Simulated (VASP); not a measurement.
These are PBE GGA with D3 dispersion (Becke-Johnson damping), VASP's PBE PAW potentials (set 64) (plane waves; VASP) values and carry that method's errors.

VASP ran on this input.

**KPOINTS**
```
k-points along high-symmetry lines
10
Line-mode
Reciprocal
  0.000000   0.000000   0.000000 ! GAMMA
 -0.000000   0.500000   0.000000 ! M

 -0.000000   0.500000   0.000000 ! M
 -0.333333   0.666667   0.000000 ! K

 -0.333333   0.666667   0.000000 ! K
  0.000000   0.000000   0.000000 ! GAMMA

  0.000000   0.000000   0.000000 ! GAMMA
  0.000000   0.000000   0.500000 ! A

  0.000000   0.000000   0.500000 ! A
 -0.000000   0.500000   0.500000 ! L

 -0.000000   0.500000   0.500000 ! L
 -0.333333   0.666667   0.500000 ! H

 -0.333333   0.666667   0.500000 ! H
  0.000000   0.000000   0.500000 ! A

 -0.000000   0.500000   0.500000 ! L
 -0.000000   0.500000   0.000000 ! M

 -0.333333   0.666667   0.500000 ! H
 -0.333333   0.666667   0.000000 ! K
```

INCAR:
```
# general
SYSTEM   =  MoSe2
PREC     =  Accurate
ENCUT    =  520   # plane-wave cut-off (eV)
LREAL    =  .False.   # projection in real space or not
LASPH    =  .True.   # aspherical one-centre terms
ICHARG   =  11   # fixed density

# electronic loop
EDIFF    =  1E-7   # SCF stop (eV)
NELM     =  100   # most electronic steps
ALGO     =  Normal   # blocked Davidson
LMAXMIX  =  4

# smearing
ISMEAR   =  0   # Gaussian
SIGMA    =  0.05

# functional
GGA      =  PE
IVDW     =  12   # D3, Becke-Johnson

# output
LWAVE    =  .False.
LCHARG   =  .False.
LORBIT   =  11   # lm-projected
```

### POSCAR
```
MoSe2
1
    1.6394334121    -2.8395823826     0.0000000000
    1.6394334121     2.8395823826    -0.0000000000
    0.0000000000    -0.0000000000    12.7046682783
Mo Se
2 4
Direct
  0.3333330000   0.6666670000   0.2500000000
  0.6666670000   0.3333330000   0.7500000000
  0.3333330000   0.6666670000   0.8818592666
  0.6666670000   0.3333330000   0.3818592666
  0.6666670000   0.3333330000   0.1181407334
  0.3333330000   0.6666670000   0.6181407334
```

POTCAR, in this order: Mo_sv Se (PBE.64 set). Program: vasp_std. Read from the step before: CHGCAR.

What VASP printed:

### OSZICAR
```
       N       E                     dE             d eps       ncg     rms          rms(c)
DAV:   1     0.443690058436E+03    0.44369E+03   -0.29415E+04  6332   0.157E+03
DAV:   2    -0.143193556309E+02   -0.45801E+03   -0.44789E+03  6894   0.387E+02
DAV:   3    -0.382343221244E+02   -0.23915E+02   -0.23488E+02  7206   0.739E+01
DAV:   4    -0.387793552732E+02   -0.54503E+00   -0.54339E+00  6862   0.104E+01
DAV:   5    -0.387934154071E+02   -0.14060E-01   -0.14055E-01  7450   0.143E+00
DAV:   6    -0.387936973471E+02   -0.28194E-03   -0.28178E-03  6956   0.192E-01
DAV:   7    -0.387937058253E+02   -0.84782E-05   -0.84772E-05  7468   0.271E-02
DAV:   8    -0.387937059885E+02   -0.16325E-06   -0.16327E-06  6259   0.377E-03
DAV:   9    -0.387937059948E+02   -0.62964E-08   -0.62637E-08  4658   0.713E-04
   1 F= -.41671820E+02 E0= -.41671820E+02  d E =-.781399E-20
```

File OUTCAR:
```
 val. band max:        6.7501610891   @ k =  -0.0000   0.0000   0.0000

 cond. band min:       7.4684345439   @ k =  -0.1852   0.3704   0.0000



 k-point     1 :       0.0000    0.0000    0.0000
  band No.  band energies     occupation
      1     -54.4632      2.00000
      2     -54.4632      2.00000
      3     -28.6329      2.00000
      4     -28.6328      2.00000
      5     -28.4359      2.00000
      6     -28.4359      2.00000
      7     -28.4359      2.00000
      8     -28.4359      2.00000
      9      -8.1973      2.00000
     10      -7.8153      2.00000
     11      -7.2915      2.00000
     12      -6.7295      2.00000
     13       0.1300      2.00000
     14       1.4664      2.00000
     15       3.1672      2.00000
     16       4.2178      2.00000
     17       4.2178      2.00000
     18       4.2394      2.00000
     19       4.2394      2.00000
     20       5.1952      2.00000
     21       5.1953      2.00000
     22       5.2592      2.00000
     23       5.2593      2.00000
     24       5.5495      2.00000
     25       6.0860      2.00000
     26       6.7502      2.00000
     27       9.1966      0.00000
     28       9.2037      0.00000
     29       9.2870      0.00000
     30       9.2897      0.00000
     31       9.3356      0.00000

 k-point     2 :       0.0000    0.0556    0.0000
  band No.  band energies     occupation
      1     -54.4625      2.00000
      2     -54.4625      2.00000
      3     -28.6312      2.00000
      4     -28.6311      2.00000
      5     -28.4443      2.00000
      6     -28.4443      2.00000
      7     -28.4378      2.00000
      8     -28.4378      2.00000
      9      -8.1531      2.00000
     10      -7.7722      2.00000
     11      -7.2641      2.00000
     12      -6.7081      2.00000
     13       0.1845      2.00000
     14       1.5201      2.00000
     15       3.1185      2.00000
     16       4.0982      2.00000
     17       4.1268      2.00000
     18       4.2597      2.00000
...
```

The density is held fixed in this step, so its total energy and stress have no physical meaning.

The compound is MoSe2 in the 2H layered structure. It was relaxed first.
